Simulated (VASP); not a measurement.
# ThSb (I4mm) in VASP: single point with PBEsol

Aim: the single point of ThSb with PBEsol.

Program: VASP 6.6.1. These are calculated values, not measurements. Logs are shortened: lines on timing, memory, paths and dates and some standing lists are left out, and cuts for length are marked.

### Step 1. The cell of the first run

Symmetry: I4mm, No. 107, tetragonal system. The conventional cell has a = 4.451 Å, b = 4.451 Å, c = 6.294 Å, α = 90.00°, β = 90.00°, γ = 90.00°. Th (site symmetry 4mm) has 6 Sb at 2.99 to 3.30 Å within 3.9 Å. Sb (site symmetry 4mm) has 6 Th at 2.99 to 3.30 Å within 3.9 Å.

### Step 2. Single point, PBEsol (atoms displaced along a vibrational mode)

Contents of INCAR:

```
SYSTEM = ThSb
PREC = Accurate
ENCUT = 520
EDIFF = 1E-6
ISMEAR = 0
SIGMA = 0.15
LREAL = .FALSE.
LASPH = .TRUE.
NELM = 100
ALGO = Normal
ISIF = 2
LWAVE = .FALSE.
LCHARG = .TRUE.
GGA = PS
LELF = .TRUE.
LVHAR = .TRUE.
NBANDS = 16
```

Contents of KPOINTS:

```
regular mesh
0
G
  12 12 12
  0 0 0
```

Contents of POSCAR:

```
ThSb
1.0
    0.0000000000      3.1471025836      3.1471025836
    3.1471025836      0.0000000000      3.1471025836
    3.1471025836      3.1471025836      0.0000000000
Th Sb
1 1
Direct
    0.5086036927      0.4913963073      0.5086036927
   -0.0163960337      0.0163960337     -0.0163960337
```

Potentials or basis: VASP PAW PBE potentials, release 64 (Th, Sb).

The run is started by

```console
$ cat potpaw_PBE.64/Th/POTCAR potpaw_PBE.64/Sb/POTCAR > POTCAR
$ mpirun -np 1 vasp_std > vasp.out
```

OUTCAR:

```text
SYSTEM = ThSb
   PREC = Accurate
   ENCUT = 520
   EDIFF = 1E-6
   ISMEAR = 0
   LREAL = .FALSE.
   LASPH = .TRUE.
   NELM = 100
   ISIF = 2
   GGA = PS

 ion  position               nearest neighbor table
   1  0.509  0.491  0.509-   2 2.99   2 3.15   2 3.15   2 3.15   2 3.15   2 3.30
   2  0.984  0.016  0.984-   1 2.99   1 3.15   1 3.15   1 3.15   1 3.15   1 3.30

  LATTYP: Found a face centered cubic cell.
 ALAT       =     6.2942051672

  Lattice vectors:

 A1 = (   0.0000000000,   3.1471025836,   3.1471025836)
 A2 = (   3.1471025836,   0.0000000000,   3.1471025836)
 A3 = (   3.1471025836,   3.1471025836,   0.0000000000)

Analysis of symmetry for initial positions (statically):
=====================================================================
 Subroutine PRICEL returns:
 Original cell was already a primitive cell.

 Routine SETGRP: Setting up the symmetry group for a
 face centered cubic supercell.

 Subroutine GETGRP returns: Found  8 space group operations
 (whereof  8 operations were pure point group operations)
 out of a pool of 48 trial point group operations.

The static configuration has the point symmetry C_4v.

Analysis of symmetry for dynamics (positions and initial velocities):
=====================================================================
 Subroutine PRICEL returns:
 Original cell was already a primitive cell.

 Routine SETGRP: Setting up the symmetry group for a
 face centered cubic supercell.

 Subroutine GETGRP returns: Found  8 space group operations
 (whereof  8 operations were pure point group operations)
 out of a pool of 48 trial point group operations.

The dynamic configuration has the point symmetry C_4v.

 Subroutine INISYM returns: Found  8 space group operations
 (whereof  8 operations are pure point group operations),
 and found     1 'primitive' translations

----------------------------------------------------------------------------------------

                                     Primitive cell

  volume of cell :      62.3394

  direct lattice vectors                    reciprocal lattice vectors
     0.000000000  3.147102584  3.147102584    -0.158876295  0.158876295  0.158876295
     3.147102584  0.000000000  3.147102584     0.158876295 -0.158876295  0.158876295
     3.147102584  3.147102584  0.000000000     0.158876295  0.158876295 -0.158876295

  length of vectors
     4.450675156  4.450675156  4.450675156     0.275181816  0.275181816  0.275181816

  position of ions in fractional coordinates (direct lattice)
     0.508603693  0.491396307  0.508603693
     0.983603966  0.016396034  0.983603966

  ion indices of the primitive-cell ions
   primitive index   ion index
                 1           1
                 2           2

----------------------------------------------------------------------------------------

 KPOINTS: regular mesh

Automatic generation of k-mesh.
 Grid dimensions read from file:
 generate k-points for:   12   12   12

 Generating k-lattice:

  Cartesian coordinates                     Fractional coordinates (reciprocal lattice)
    -0.013239691  0.013239691  0.013239691     0.083333333  0.000000000  0.000000000
     0.013239691 -0.013239691  0.013239691     0.000000000  0.083333333  0.000000000
     0.013239691  0.013239691 -0.013239691     0.000000000  0.000000000  0.083333333

  Length of vectors
     0.022931818  0.022931818  0.022931818

  Shift w.r.t. Gamma in fractional coordinates (k-lattice)
     0.000000000  0.000000000  0.000000000

 Subroutine IBZKPT returns following result:
 ===========================================

 Found    163 irreducible k-points:

 Following reciprocal coordinates:
            Coordinates               Weight
  0.000000  0.000000  0.000000      1.000000
  0.083333  0.000000  0.000000      8.000000
  0.166667  0.000000  0.000000      8.000000
  0.250000  0.000000  0.000000      8.000000
  0.333333  0.000000  0.000000      8.000000
  0.416667  0.000000  0.000000      8.000000
[... 16 lines left out ...]
  0.083333  0.000000 -0.333333      8.000000
 -0.250000  0.083333  0.000000     16.000000
 [... further k-points ...]
   k-points           NKPTS =    163   k-points in BZ     NKDIM =    163   number of bands    NBANDS=     16
   number of dos      NEDOS =    301   number of ions     NIONS =      2
   total plane-waves  NPLWV =  46656
   dimension x,y,z NGX =    36 NGY =   36 NGZ =   36
   dimension x,y,z NGXF=    72 NGYF=   72 NGZF=   72
   ions per type =               1   1
   NGX,Y,Z   is equivalent  to a cutoff of  13.45, 13.45, 13.45 a.u.
   NGXF,Y,Z  is equivalent  to a cutoff of  26.89, 26.89, 26.89 a.u.
 SYSTEM =  ThSb
   PREC   = accura    normal or accurate (medium, high low for compatibility)
   ISTART =      0    job   : 0-new  1-cont  2-samecut
   ICHARG =      2    charge: 1-file 2-atom 10-const
   ISPIN  =      1    spin polarized calculation?
   LNONCOLLINEAR =      F non collinear calculations
   LSORBIT =      F    spin-orbit coupling
   LASPH  =      T    aspherical Exc in radial PAW
   ENCUT  =  520.0 eV  38.22 Ry    6.18 a.u.   8.28  8.28  8.28*2*pi/ulx,y,z
   NELM   =    100;   NELMIN=  2; NELMDL= -5     # of ELM steps
   EDIFF  = 0.1E-05   stopping-criterion for ELM
   LREAL  =      F    real-space projection
   EDIFFG = 0.1E-04   stopping-criterion for IOM
   NSW    =      0    number of steps for IOM
   IBRION =     -1    ionic relax: 0-MD 1-quasi-New 2-CG
   NFREE  =      0    steps in history (QN), initial steepest desc. (CG)
   ISIF   =      2    stress and relaxation
   ISYM   =      2    0-nonsym 1-usesym 2-fastsym
   POTIM  = 0.5000    time-step for ionic-motion
   TEBEG  =    0.0;   TEEND  =   0.0 temperature during run
   PSTRESS=    0.0 pullay stress
   NELECT =      17.0000    total number of electrons
   NUPDOWN=      -1.0000    fix difference up-down
   EMIN   =  10.00;   EMAX   =-10.00  energy-range for DOS
   EFERMI =   0.00;   METHOD = LEGACY
   ISMEAR =     0;   SIGMA  =   0.15  broadening in eV -4-tet -1-fermi 0-gaus
   EFERMI_NEDOS =   21; number of points for ismear=-14 and -15
   IALGO  =     38    algorithm
   IMIX   =      4    mixing-type and parameters
     AMIX     =   0.40;   BMIX     =  1.00
     AMIX_MAG =   1.60;   BMIX_MAG =  1.00
  volume/ion in A,a.u.               =      31.17       210.34
  Fermi-wavevector in a.u.,A,eV,Ry     =   1.061623  2.006176 15.334351  1.127043
  Thomas-Fermi vector in A             =   2.197045
   LORBIT       =      0    0 simple, 1 ext, 2 COOP (PROOUT), +10 PAW based schemes
   GGA     = PS    functional components
   LHFCALC =     F    Hartree Fock is set to
   AEXX    =    0.0000 exact exchange contribution
   IVDW    =     0    specifies the selected vdW correction
   LEPSILON=     F    determine dielectric tensor
   LRPA    =     F    only Hartree local field effects (RPA)
 non-spin polarized calculation
 Gauss-broadening in eV      SIGMA  =   0.15
  energy-cutoff  :      520.00
  volume of cell :       62.34
 maximum number of plane-waves:      1700
 NGX is ok and might be reduce to    36
   NGX = 17   NGY = 17   NGZ = 17

 number of electron      16.9999999 magnetization

 Free energy of the ion-electron system (eV)
  ---------------------------------------------------
  ext. energy  EPLUGINS =         0.00000000
  ---------------------------------------------------
  free energy    TOTEN  =       -14.38053286 eV

  energy without entropy =      -14.36568532  energy(sigma->0) =      -14.37310909

 E-fermi :   7.5708     XC(G=0): -10.3307

 val. band max:        7.5616993325   @ k =   0.3333   0.0833   0.0000
 cond. band min:       7.5816722165   @ k =   0.0833   0.0000   0.3333
 fundamental gap:      0.0199728840
 Fermi energy:         7.5707816145

 k-point     1 :       0.0000    0.0000    0.0000
  band No.  band energies     occupation
      1     -32.6018      2.00000
      2     -10.4244      2.00000
      3     -10.3983      2.00000
      4     -10.3983      2.00000
      5      -2.8938      2.00000
      6       6.3205      2.00000
[... 8 lines left out ...]
     15       9.6825      0.00000
     16       9.6870      0.00000

 k-point     2 :       0.0833    0.0000    0.0000
  band No.  band energies     occupation
      1     -32.6008      2.00000
      2     -10.4515      2.00000
      3     -10.4109      2.00000
      4     -10.3997      2.00000
      5      -2.7851      2.00000
      6       5.8678      2.00000
[... 8 lines left out ...]
     15       9.6846      0.00000
     16       9.6985      0.00000

 k-point     3 :       0.1667    0.0000    0.0000
  band No.  band energies     occupation
      1     -32.5981      2.00000
      2     -10.5498      2.00000
      3     -10.4177      2.00000
      4     -10.4034      2.00000
      5      -2.4800      2.00000
      6       5.0788      2.00000
[... 8 lines left out ...]
     15       9.6884      0.00000
     16       9.7433      0.00000

 k-point     4 :       0.2500    0.0000    0.0000
  band No.  band energies     occupation
      1     -32.5945      2.00000
      2     -10.6807      2.00000
      3     -10.4232      2.00000
      4     -10.4085      2.00000
      5      -2.0350      2.00000
      6       4.2116      2.00000
[... 8 lines left out ...]
     15       9.6961      0.00000
     16       9.8167      0.00000

 k-point     5 :       0.3333    0.0000    0.0000
  band No.  band energies     occupation
      1     -32.5908      2.00000
      2     -10.8049      2.00000
      3     -10.4282      2.00000
      4     -10.4135      2.00000
      5      -1.5353      2.00000
      6       3.4182      2.00000
[... 8 lines left out ...]
     15       9.7037      0.00000
     16       9.9144      0.00000

 k-point     6 :       0.4167    0.0000    0.0000
  band No.  band energies     occupation
      1     -32.5881      2.00000
      2     -10.8918      2.00000
      3     -10.4318      2.00000
      4     -10.4171      2.00000
      5      -1.1061      2.00000
      6       2.8239      2.00000
[... 8 lines left out ...]
     15       9.7092      0.00000
     16      10.0242      0.00000

 k-point     7 :       0.5000    0.0000    0.0000
  band No.  band energies     occupation
      1     -32.5871      2.00000
      2     -10.9229      2.00000
      3     -10.4331      2.00000
      4     -10.4185      2.00000
      5      -0.9257      2.00000
      6       2.5910      2.00000
[... 8 lines left out ...]
     15       9.7112      0.00000
     16      10.0808      0.00000

 k-point     8 :       0.0833    0.0833    0.0000
  band No.  band energies     occupation
      1     -32.6005      2.00000
      2     -10.4438      2.00000
      3     -10.4232      2.00000
      4     -10.4084      2.00000
      5      -2.7536      2.00000
      6       5.5964      2.00000
[... 8 lines left out ...]
     15       9.6812      0.00000
     16       9.7038      0.00000

 k-point     9 :       0.0833    0.0000    0.0833
  band No.  band energies     occupation
      1     -32.6005      2.00000
      2     -10.4588      2.00000
      3     -10.4085      2.00000
      4     -10.4085      2.00000
      5      -2.7520      2.00000
      6       5.6301      2.00000
[... 8 lines left out ...]
     15       9.6906      0.00000
     16       9.7034      0.00000
[... 172 lines left out ...]
 k-point    19 :       0.0833    0.0000    0.5000
  band No.  band energies     occupation
      1     -32.5867      2.00000
      2     -10.9058      2.00000
      3     -10.4527      2.00000
      4     -10.4276      2.00000
      5      -1.0187      2.00000
      6       2.7401      2.00000
[... 8 lines left out ...]
     15       9.6764      0.00000
     16      10.1202      0.00000

 k-point    20 :      -0.4167    0.0833    0.0000
  band No.  band energies     occupation
      1     -32.5871      2.00000
      2     -10.8955      2.00000
      3     -10.4513      2.00000
      4     -10.4279      2.00000
      5      -1.0650      2.00000
      6       2.7930      2.00000
[... 8 lines left out ...]
     15       9.6724      0.00000
     16      10.1001      0.00000

 k-point    21 :       0.0833    0.0000   -0.4167
  band No.  band energies     occupation
      1     -32.5871      2.00000
      2     -10.8944      2.00000
      3     -10.4616      2.00000
      4     -10.4188      2.00000
      5      -1.0661      2.00000
      6       2.7928      2.00000
[... 8 lines left out ...]
     15       9.6732      0.00000
     16      10.1010      0.00000

 k-point    22 :      -0.3333    0.0833    0.0000
  band No.  band energies     occupation
      1     -32.5892      2.00000
      2     -10.8303      2.00000
      3     -10.4526      2.00000
      4     -10.4186      2.00000
      5      -1.3849      2.00000
      6       3.2057      2.00000
[... 8 lines left out ...]
     15       9.6752      0.00000
     16       9.9710      0.00000

 k-point    23 :       0.0833    0.0000   -0.3333
  band No.  band energies     occupation
      1     -32.5892      2.00000
      2     -10.8271      2.00000
      3     -10.4656      2.00000
      4     -10.4087      2.00000
      5      -1.3874      2.00000
      6       3.2028      2.00000
[... 8 lines left out ...]
     15       9.6741      0.00000
     16       9.9718      0.00000

 k-point    24 :      -0.2500    0.0833    0.0000
  band No.  band energies     occupation
      1     -32.5926      2.00000
      2     -10.7238      2.00000
      3     -10.4480      2.00000
      4     -10.4101      2.00000
      5      -1.8333      2.00000
      6       3.8507      2.00000
[... 8 lines left out ...]
     15       9.6794      0.00000
     16       9.8623      0.00000

 [... further k-points ...]

------------------------ aborting loop because EDIFF is reached ----------------------------------------

  FORCE on cell =-STRESS in cart. coord.  units (eV):
  Direction    XX          YY          ZZ          XY          YZ          ZX
  --------------------------------------------------------------------------------------
  -------------------------------------------------------------------------------------
  Total        0.0025779      0.9888068      0.0025779     -0.0000000      0.0000000      0.0000000
  in kB        0.0662550     25.4131979      0.0662550     -0.0000000      0.0000000      0.0000000
  external PRESSURE =       8.5152360 kB  Pullay stress =       0.0000000 kB

 VOLUME and BASIS-vectors are now :
 -----------------------------------------------------------------------------
  energy-cutoff  :      520.00
  volume of cell :       62.34
      direct lattice vectors                 reciprocal lattice vectors
     0.000000000  3.147102584  3.147102584    -0.158876295  0.158876295  0.158876295
     3.147102584  0.000000000  3.147102584     0.158876295 -0.158876295  0.158876295
     3.147102584  3.147102584  0.000000000     0.158876295  0.158876295 -0.158876295

 POSITION                                       TOTAL-FORCE (eV/Angst)
 -----------------------------------------------------------------------------------
      3.14710      3.20126      3.14710         0.000000     -1.269228      0.000000
      3.14710      6.19101      3.14710         0.000000      1.269228      0.000000
 -----------------------------------------------------------------------------------
    total drift:                               -0.000000      0.000490     -0.000000

  FREE ENERGIE OF THE ION-ELECTRON SYSTEM (eV)
  ---------------------------------------------------
  free  energy   TOTEN  =       -14.3805328599 eV

  energy  without entropy=      -14.3656853208  energy(sigma->0) =      -14.37310909
```

Wall time 70 s (1 thread of Intel Xeon 6975P-C (Granite Rapids), shared host); peak memory 0.36 GiB.

Results:

| Property | Result |
| --- | --- |
| Free energy | -14.3805 eV |
| Pressure | 0.9 GPa |
| Largest force | 1.269 eV/Å |
| Band gap on the k mesh | zero (an odd number of electrons rules out a gap without spin polarisation) |

Forces on the atoms (eV/Å):
```
Th   0.000 -1.269  0.000
Sb   0.000  1.269  0.000
```

Levels at points of the mesh, in eV from the Fermi level:
```tsv
k point	band 6	band 7	band 8	band 9	band 10	band 11	band 12	band 13
(0.00, 0.00, 0.00)	-1.25	-1.25	-1.22	-0.03	0.06	0.06	0.93	0.99
(0.50, 0.00, 0.00)	-4.98	-3.05	-3.02	0.76	1.31	1.31	1.82	1.85
(0.50, 0.50, 0.00)	-2.33	-2.12	-1.37	-1.07	1.49	1.57	1.66	1.71
(0.50, 0.00, 0.50)	-2.30	-1.81	-1.36	-1.36	1.48	1.50	1.70	1.70
```

Caveat: the cell differs from its parent crystal (atoms displaced along a vibrational mode); the PAW data sets were made with another functional, which shifts forces and pressure a little; spin-orbit coupling is left out, which moves the levels of the heavy elements; an odd number of electrons without spin polarisation forces a metal; a magnetic or distorted state may lie lower.
